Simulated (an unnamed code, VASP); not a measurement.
# Ni (Ni(111) film of 5 layers) in two plane-wave programs

Wanted: the spread between two codes on one cell, functional and k mesh. The cell is taken from a series of runs on this material, whose earlier steps may have relaxed, scaled, displaced or heated it; both programs get it as it stands.

Method: plane waves, with VASP 6.6.1 beside it; PBEsol, in the unnamed code.

## Step 1: The starting structure

The cell holds 5 atoms: 5 Ni. Its edges and angles: a = 2.489 Å, b = 2.489 Å, c = 19.129 Å, α = 90.0°, β = 90.0°, γ = 120.0°. It derives from Ni. Vacuum lies along c.

## Step 2: unnamed code: single point, PBEsol

The unnamed code runs on its PAW soft_1 files.

With cell and atoms fixed, the geometry can't cause a difference; cores, projectors, grids and the points listed under the comparison can.

input.yaml reads:

```yaml
crystal:
  lattice:
    - [2.48902, 0.0, 0.0]
    - [-1.24451, 2.15555, 0.0]
    - [0.0, 0.0, 19.12909]
  atoms:
    - { symbol: Ni, position: [0.0, 0.0, 0.28752018], spin: 0.8 }
    - { symbol: Ni, position: [0.33333333, 0.66666667, 0.39376009], spin: 0.8 }
    - { symbol: Ni, position: [0.66666667, 0.33333333, 0.5], spin: 0.8 }
    - { symbol: Ni, position: [0.0, 0.0, 0.60623991], spin: 0.8 }
    - { symbol: Ni, position: [0.33333333, 0.66666667, 0.71247982], spin: 0.8 }
  periodic: [true, true, false]
kpoints:
  mp_grid: { grid: [9, 9, 1] }
hamiltonian:
  xc: pbesol
  pseudopotentials: { kind: paw, paw: { folder: soft_1 }, xc_functional: pbe }
scf:
  occupations: { method: gaussian, width: 0.1 }
  lower_state_search: "off"
output:
  forces: true
  stress: true
  eigenvalues: true
  populations: true
magnetization:
  spin_polarized: true
```

Run with:

```console
$ dft run input.yaml --threads 8 --pin off --max-ram 20480MiB --backend cpu --events-out ev --progress --plain --runs-dir out
```

Numbers of over 12 decimals in the logs are rounded to 6 here.

Log:

```text
Warning: crystal.periodic: the lattice vector that does not repeat stood 0.000° off the slab's normal, 19.129 Å along it as the deck builds it. The run solves the slab on a vector along the normal, 40.058 Å long, with every atom where it was (on the deck's vector they left 11.00 Å outside them, and the widest stretch free of ions among them is 2.03 Å). A fractional position that the run reports is one of the run's ce [...]
crystal.periodic: the lattice vector that does not repeat stood 0.000° off the slab's normal, 19.129 Å along it as the deck builds it. The run solves the slab on a vector along the normal, 40.058 Å long, with every atom where it was (on the deck's vector they left 11.00 Å outside them, and the widest stretch free of ions among them is 2.03 Å). A fractional position that the run reports is one of the run's cell, which [...]
Engine: dft, aarch64-unknown-linux-gnu
Pseudopotentials: kind: paw
Pseudopotential: Ni, paw, valence charge 18, recommended cutoff 420 eV (normal), soft_1/Ni.paw
Functional definition: PBEsol
  exchange = pbesol_x
  correlation = pbesol_c
Crystal: 5 atoms, lattice volume = 214.920 Å³
Basis set: ecut = 420 eV, 4039 PW (Γ), exchange–correlation on 36×36×540 points (8 copies of the dense FFT grid, shifted against one another)
Bands: 57, of which v1, the nominal top of the filled ones, is band 45 counted from 1 (44 counted from 0)
Symmetry: 12 space group operations
Space group: P-3m1 (ITA 164), of the structure as read, at distance tolerance 6.0e-5 Å
Magnetic group: BNS 164.85 (UNI 1315), of the structure as read, at distance tolerance 6.0e-5 Å
k-points: 12 of 81
Non-local potential: Ni, projectors of the file, l = 0: 3, l = 1: 2, l = 2: 3, l = 3: 1
PAW form: soft (Blöchl's): semilocal exchange-correlation on the pseudo side does not see the compensation charge
PAW frozen core: Ni, regenerated for the run's functional, and the local potential with it (the file was generated under x = pbe(κ = 0.804, μ = 0.219515), c = pbe(β = 0.066725))
PAW one-centre angular grid: Ni, 590 points (default); XC on 64 Gauss nodes
Initial density: superposition of atomic densities (neutral atoms: chi_scale 0, normalization atom)
Starting moments: Σ|m| = 4 μB on 5 of 5 sites
Initial wavefunctions: pseudopotential atomic-orbital guess
Functional: x = pbesol(κ = 0.804, μ = 0.123457), c = pbesol(β = 0.046)
SCF iter   1: F=—  HF=-29024.256728 eV  |F-HF|=—  |Δ(HF+E_count)|=         —  Δρ=2.78e-2 (↑1.05e-2 ↓2.78e-2)  dr2=1.57e1  dr2_m=3.84e-1  M=3.201 μB ∫|m|=3.327 μB  β_m=0.30  ethr=3.10e-3  ⟨swp⟩=17.5  Hψ=10321  notcnv=0  defer=26
[...]
SCF iter  17: F=—  HF=-29023.252366 eV  |F-HF|=—  |Δ(HF+E_count)|=   2.08e-4  Δρ=4.92e-4 (↑4.39e-4 ↓4.92e-4)  dr2=5.20e-4  dr2_m=3.00e-4  M=3.136 μB ∫|m|=3.568 μB  β_m=0.57  ethr=1.22e-6  ⟨swp⟩=2.7  Hψ=2168  notcnv=0  defer=105
SCF iter  18: F=—  HF=-29023.252563 eV  |F-HF|=—  |Δ(HF+E_count)|=   1.97e-4  Δρ=2.83e-4 (↑2.02e-4 ↓2.83e-4)  dr2=1.51e-4  dr2_m=7.28e-5  M=3.139 μB ∫|m|=3.568 μB  β_m=0.53  ethr=5.78e-7  ⟨swp⟩=2.6  Hψ=2028  notcnv=0  defer=105
SCF iter  19: F=—  HF=-29023.252610 eV  |F-HF|=—  |Δ(HF+E_count)|=   4.73e-5  Δρ=1.13e-4 (↑1.13e-4 ↓1.03e-4)  dr2=4.62e-5  dr2_m=8.80e-6  M=3.137 μB ∫|m|=3.565 μB  β_m=0.56  ethr=1.68e-7  ⟨swp⟩=2.9  Hψ=2247  notcnv=0  defer=105
SCF iter  20: F=—  HF=-29023.252580 eV  |F-HF|=—  |Δ(HF+E_count)|=   2.98e-5  Δρ=1.38e-4 (↑6.08e-5 ↓1.38e-4)  dr2=9.17e-5  dr2_m=7.62e-6  M=3.138 μB ∫|m|=3.567 μB  β_m=0.56  ethr=5.14e-8  ⟨swp⟩=3.0  Hψ=2307  notcnv=0  defer=105
SCF iter  21: F=—  HF=-29023.252581 eV  |F-HF|=—  |Δ(HF+E_count)|=   6.58e-7  Δρ=5.17e-5 (↑5.13e-5 ↓5.17e-5)  dr2=2.66e-5  dr2_m=2.26e-6  M=3.138 μB ∫|m|=3.567 μB  β_m=0.78  ethr=5.14e-8  ⟨swp⟩=1.5  Hψ=1484  notcnv=0  defer=105
SCF iter  22: F=—  HF=-29023.252586 eV  |F-HF|=—  |Δ(HF+E_count)|=   5.13e-6  Δρ=7.94e-5 (↑1.47e-5 ↓7.94e-5)  dr2=4.08e-5  dr2_m=2.32e-6  M=3.138 μB ∫|m|=3.569 μB  β_m=0.78  ethr=2.96e-8  ⟨swp⟩=2.1  Hψ=1735  notcnv=0  defer=105
SCF iter  23: F=—  HF=-29023.252586 eV  |F-HF|=—  |Δ(HF+E_count)|=   4.44e-7  Δρ=5.65e-5 (↑1.50e-5 ↓5.65e-5)  dr2=1.91e-5  dr2_m=9.18e-7  M=3.138 μB ∫|m|=3.569 μB  β_m=0.89  ethr=2.96e-8  ⟨swp⟩=1.3  Hψ=1328  notcnv=0  defer=105
SCF iter  24: F=—  HF=-29023.252586 eV  |F-HF|=—  |Δ(HF+E_count)|=   2.62e-7  Δρ=1.98e-5 (↑5.89e-6 ↓1.98e-5)  dr2=1.09e-6  dr2_m=1.06e-7  M=3.138 μB ∫|m|=3.569 μB  β_m=0.94  ethr=2.12e-8  ⟨swp⟩=1.5  Hψ=1427  notcnv=0  defer=105
SCF iter  25: F=—  HF=-29023.252586 eV  |F-HF|=—  |Δ(HF+E_count)|=   1.58e-7  Δρ=2.06e-5 (↑8.15e-6 ↓2.06e-5)  dr2=1.89e-6  dr2_m=1.03e-7  M=3.138 μB ∫|m|=3.569 μB  β_m=0.94  ethr=1.21e-9  ⟨swp⟩=2.6  Hψ=2009  notcnv=0  defer=105
[...]
SCF iter  27: F=—  HF=-29023.252586 eV  |F-HF|=—  |Δ(HF+E_count)|=   1.56e-7  Δρ=9.55e-6 (↑2.90e-6 ↓9.55e-6)  dr2=4.73e-7  dr2_m=2.71e-8  M=3.138 μB ∫|m|=3.569 μB  β_m=0.53  ethr=6.17e-10  ⟨swp⟩=2.7  Hψ=2076  notcnv=0  defer=105
SCF iter  28: F=—  HF=-29023.252586 eV  |F-HF|=—  |Δ(HF+E_count)|=   6.64e-8  Δρ=4.22e-6 (↑1.23e-6 ↓4.22e-6)  dr2=1.06e-7  dr2_m=5.53e-9  M=3.138 μB ∫|m|=3.569 μB  β_m=0.77  ethr=5.26e-10  ⟨swp⟩=1.4  Hψ=1432  notcnv=0  defer=105
iter 29 met the thresholds in force, and the SCF goes on: an eigenvalue changes by 3.74 meV, over its tolerance of 0.50 meV (output.eigenvalues, Limitations)
SCF iter  29: F=-29023.252586 eV  HF=-29023.252586 eV  |F-HF|=7.68e-10  |Δ(HF+E_count)|=   3.83e-8  Δρ=1.75e-6 (↑1.58e-6 ↓1.75e-6)  dr2=1.65e-8  dr2_m=2.39e-10  M=3.138 μB ∫|m|=3.569 μB  β_m=0.56  ethr=1.11e-10  ⟨swp⟩=18.6  Hψ=7689  notcnv=0
iter 30 met the thresholds in force, and the SCF goes on: an eigenvalue changes by 3.95 meV, over its tolerance of 0.50 meV (output.eigenvalues, Limitations)
SCF iter  30: F=-29023.252586 eV  HF=-29023.252586 eV  |F-HF|=8.53e-9  |Δ(HF+E_count)|=   2.59e-9  Δρ=9.95e-7 (↑9.95e-7 ↓7.15e-7)  dr2=4.18e-9  dr2_m=1.93e-10  M=3.138 μB ∫|m|=3.569 μB  β_m=1.00  ethr=1.83e-11  ⟨swp⟩=4.7  Hψ=4516  notcnv=0
Mixer restart at iter 30: flushing history
SCF iter  31: F=-29023.252581 eV  HF=-29023.252586 eV  |F-HF|=5.03e-6  |Δ(HF+E_count)|=   1.12e-7  Δρ=3.05e-5 (↑8.74e-6 ↓3.05e-5)  dr2=5.22e-6  dr2_m=2.55e-7  M=3.138 μB ∫|m|=3.569 μB  β_m=1.00  ethr=4.64e-12  ⟨swp⟩=3.3  Hψ=2949  notcnv=0  κ⁻¹=1.0e0(r=1)
SCF iter  32: F=-29023.252584 eV  HF=-29023.252586 eV  |F-HF|=2.16e-6  |Δ(HF+E_count)|=   6.67e-8  Δρ=1.89e-5 (↑4.80e-6 ↓1.89e-5)  dr2=2.24e-6  dr2_m=1.06e-7  M=3.139 μB ∫|m|=3.569 μB  β_m=1.00  ethr=4.64e-12  ⟨swp⟩=3.2  Hψ=2986  notcnv=0  κ⁻¹=3.8e-2(r=2)
SCF iter  33: F=-29023.252586 eV  HF=-29023.252586 eV  |F-HF|=7.72e-9  |Δ(HF+E_count)|=   3.24e-8  Δρ=8.91e-7 (↑6.74e-7 ↓8.91e-7)  dr2=8.63e-9  dr2_m=1.89e-10  M=3.138 μB ∫|m|=3.569 μB  ethr=4.64e-12  ⟨swp⟩=5.5  Hψ=5121  notcnv=0
SCF 1 converged in 33 iterations: F = -29023.252586 eV  dr2 = 8.63e-9
  greatest PAW one-centre occupation: 1.001 electrons in one spin orbital (limit 2), on the Ni atom at site 4 (counted from 0), in its partial waves of l = 1
SCF converged after 33 iterations
an eigenvalue changed by more than its tolerance at an iteration that met the thresholds in force, so the SCF went on 2 times, its first undamped step at iteration 30: the last check found none over its tolerance
Magnetization: 3.1385 μB (46.5692 up, 43.4308 down)
Absolute magnetization: 3.5743 μB (∫|ρ↑−ρ↓|, with the PAW one-centre terms)
Spin contamination: 0.0359 ħ² per cell (⟨S²⟩ above its minimum at these occupations)
Per-site moments (μB) at R_I (Å): [(0.668203, 1.026719), (0.673843, 1.026719), (0.633770, 1.026719), (0.673843, 1.026719), (0.668203, 1.026719)]
Free energy (F): -29023.252586 eV
Harris-Foulkes:  -29023.252586 eV  (|F-HF|=7.72e-9)
Internal energy: -29023.204237 eV  (E = F + TS)
E sigma→0 (E₀):  -29023.228412 eV
Entropy (-TS):   -0.048349 eV (-9.670 meV/atom)
Fermi energy:    -5.190964 eV
--- Per-component energies (eV) ---
  E_band       = -3505.379038
  E_kinetic    = 1693.328955
  E_local      = -926197.728517  (includes V_loc(G=0)·N_el)
  E_nonlocal   = -572.289167
  E_hartree    = 462639.105123
  E_xc         = -556.965382
  E_vxc        = -721.662838  (∫ρ·V_xc dr)
  E_paw        = -8110.676628  (= ΣΔE_a)
  E_vpaw       = -2985.233920  (= ΣTr[D̂ρ^β])
  E_aug_tail   = 0.004821  (compensation charges beyond the density's cutoff)
  E_ewald      = 442081.030112
  E_core_change = 0.986446  (= ΣΔE_core)
  E_smearing   = -0.048349  (= −TS)
  E_closure    = -0.000000  (closes the sum)
  Σ components = -29023.252586   (vs F -29023.252586, Δ=0.00e0)
--- Forces (eV/Å), atoms counted from 1 ---
  atom   1  Ni     0.00000000     0.00000000     0.47517393
  atom   2  Ni     0.00000000     0.00000000    -0.12392773
  atom   3  Ni    -0.00000000     0.00000000     0.00000000
  atom   4  Ni    -0.00000000    -0.00000000     0.12392773
  atom   5  Ni    -0.00000000    -0.00000000    -0.47517393
  max |Σ_I F_I| component: 1.16e-18 eV/Å
--- 2D stress c σ (N/m, compression-positive) ---
      -15.645455       0.000000       0.000000
        0.000000     -15.645455       0.000000
        0.000000       0.000000       0.000000
  P = ½ c Tr σ = -15.6455 N/m
--- Band table (eV; the first three rows and the last of 24) ---
  k-point 0 ↑: bands = [... 41 lower, -6.4190, -6.4190, -6.1821, -6.1821, -5.8942, -5.8942, -5.7935, -5.7935, ... 8 higher]
  k-point 1 ↑: bands = [... 41 lower, -6.5139, -6.4950, -6.3884, -6.2819, -6.1750, -5.8950, -5.7862, -5.7404, ... 8 higher]
  k-point 2 ↑: bands = [... 41 lower, -6.5307, -6.5185, -6.3384, -6.1534, -6.0052, -5.9010, -5.7704, -4.9566, ... 8 higher]
  k-point 11 ↓: bands = [... 41 lower, -5.2474, -5.1602, -5.1146, -5.1146, -0.2046, -0.2046, 0.0161, 0.1691, ... 8 higher]
  ° read free of the cell's end (the report's vacuum.weakly_bound_levels)
--- Löwdin populations: 5 sites ---
  site symbol       q [e]    m [muB]
     0     Ni     17.8020     0.6644
     1     Ni     17.7523     0.6581
     2     Ni     17.7747     0.6279
     3     Ni     17.7523     0.6581
     4     Ni     17.8020     0.6644
  spilling = 0.012409 (of n_electrons = 90.000000)
```

Elapsed: 6.6 s, on 8 threads of Arm Neoverse V2, shared host; peak memory 0.92 GiB.

Reading the cycles: dr2 is the Hartree energy of the density residual (eV), the measure of convergence; HF is the Harris–Foulkes estimate of the energy, which meets the free energy F at convergence.

(Part 1 of 2 ends here.)

[Lines on the potential files, build, host, timing and source positions are cut from VASP's logs without a mark.]

[Logs are printed without paths, hosts, clocks, repeated set-up lines and the standing remarks that a program may print on its own settings, such as how far it seeks lower states.]

[Hosts, paths, dates, database ids (printed as entryN), source tags and the programs' standing remarks are cut or masked in the printed files.]

[VASP runs that did not converge can be left out without a line of their own.]
